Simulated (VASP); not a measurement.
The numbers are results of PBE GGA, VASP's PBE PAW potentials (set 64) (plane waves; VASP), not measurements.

VASP ran on this input.

KPOINTS:
```
Automatic mesh
0
Gamma
6 6 1
0 0 0
```

**INCAR**
```
ALGO=Normal
EDIFF=1E-5
EDIFFG=-0.03
ENCUT=400
GGA=PE
IBRION=2
ISIF=2
ISMEAR=0
LASPH=.TRUE.
LCHARG=.FALSE.
LMAXMIX=4
LREAL=Auto
LWAVE=.TRUE.
NELM=100
NELMIN=4
NSW=0
PREC=Normal
SIGMA=0.05
SYMPREC=1E-4
SYSTEM=Ge, (111) planes slid
```

File POSCAR:
```
Ge, (111) planes slid
1.0
  4.0008100000   0.0000000000   0.0000000000
 -2.0004050000   3.4648030000   0.0000000000
  1.0002030000   0.5774670000  19.5998870000
Ge
12
direct
 -0.0000330000  -0.0000170000   0.0001000000
 -0.0417000000  -0.0208500000   0.1251000000
  0.6110780000   0.3055390000   0.1667670000
  0.5694110000   0.2847060000   0.2917670000
  0.2221890000   0.6110940000   0.3334330000
  0.1805220000   0.5902610000   0.4584330000
 -0.1667000000  -0.0833500000   0.5001000000
 -0.2083670000  -0.1041830000   0.6251000000
  0.4444110000   0.2222060000   0.6667670000
  0.4027440000   0.2013720000   0.7917670000
  0.0555220000   0.5277610000   0.8334330000
  0.0138560000   0.5069280000   0.9584330000
```

POTCAR, in this order: Ge (PBE.64 set). Program: vasp_std.

The run wrote:

File OSZICAR:
```
       N       E                     dE             d eps       ncg     rms          rms(c)
DAV:   1     0.157408575446E+03    0.15741E+03   -0.15301E+04   806   0.103E+03
DAV:   2    -0.382061253401E+02   -0.19561E+03   -0.18739E+03   991   0.161E+02
DAV:   3    -0.518447415233E+02   -0.13639E+02   -0.13396E+02  1004   0.441E+01
DAV:   4    -0.521474328006E+02   -0.30269E+00   -0.29547E+00   984   0.656E+00
DAV:   5    -0.521559866701E+02   -0.85539E-02   -0.85142E-02  1002   0.868E-01    0.764E+00
DAV:   6    -0.517480678900E+02    0.40792E+00   -0.21904E-01   960   0.185E+00    0.468E+00
DAV:   7    -0.515675334164E+02    0.18053E+00   -0.43944E-01   961   0.313E+00    0.407E-01
DAV:   8    -0.515685225496E+02   -0.98913E-03   -0.67839E-02   961   0.148E+00    0.251E-01
DAV:   9    -0.515713064118E+02   -0.27839E-02   -0.13501E-02  1015   0.518E-01    0.102E-01
DAV:  10    -0.515719044872E+02   -0.59808E-03   -0.33217E-03  1000   0.295E-01    0.497E-02
DAV:  11    -0.515721253843E+02   -0.22090E-03   -0.57760E-04   986   0.110E-01    0.244E-02
DAV:  12    -0.515721336420E+02   -0.82577E-05   -0.10424E-04   967   0.401E-02    0.906E-03
DAV:  13    -0.515721388048E+02   -0.51628E-05   -0.11716E-05   620   0.181E-02
   1 F= -.51572139E+02 E0= -.51571698E+02  d E =-.881887E-03
```

OUTCAR:
```
------------------------ aborting loop because EDIFF is reached ----------------------------------------
  FORCE on cell =-STRESS in cart. coord.  units (eV):
  Direction    XX          YY          ZZ          XY          YZ          ZX
  --------------------------------------------------------------------------------------
  Total        8.7379700     15.3340781      8.8330291     -5.7123978      0.1022876      0.1771678
  in kB       51.5277393     90.4249363     52.0883020    -33.6859642      0.6031889      1.0447571
  external PRESSURE =      64.6803258 kB  Pullay stress =       0.0000000 kB
  volume of cell :      271.69
      direct lattice vectors                 reciprocal lattice vectors
     4.000810000  0.000000000  0.000000000     0.249949385  0.144308349 -0.017006906
    -2.000405000  3.464803000  0.000000000     0.000000000  0.288616698 -0.008503448
     1.000203000  0.577467000 19.599887000     0.000000000  0.000000000  0.051020702
 POSITION                                       TOTAL-FORCE (eV/Angst)
 -----------------------------------------------------------------------------------
      2.00041      3.46480      0.00196        -0.041964     -0.024228      2.909021
      2.00041      3.46480      2.45195        -0.057809     -0.033376     -0.105001
      2.00041      1.15493      3.26861         0.059966      0.034621      0.022084
      2.00040      1.15494      5.71860        -0.013306     -0.007682     -0.013103
      0.00000      2.30987      6.53525         0.021899      0.012643      0.017368
     -0.00000      2.30987      8.98523        -0.002682     -0.001549     -0.001708
      2.00041      3.46480      9.80190         0.002682      0.001549      0.001708
      2.00040      3.46480     12.25189        -0.021899     -0.012643     -0.017368
      2.00040      1.15494     13.06856         0.013306      0.007682      0.013103
      2.00040      1.15493     15.51854        -0.059966     -0.034621     -0.022084
     -0.00000      2.30987     16.33519         0.057809      0.033376      0.105001
      0.00000      2.30987     18.78518         0.041964      0.024228     -2.909021
 -----------------------------------------------------------------------------------
    total drift:                                0.001385      0.000308     -0.003547
  FREE ENERGIE OF THE ION-ELECTRON SYSTEM (eV)
  ---------------------------------------------------
  free  energy   TOTEN  =       -51.5721388048 eV

  energy  without entropy=      -51.5712569181  energy(sigma->0) =      -51.57169786
```
(Selected blocks of OUTCAR.)

The cell is a supercell, built from Ge (diamond).
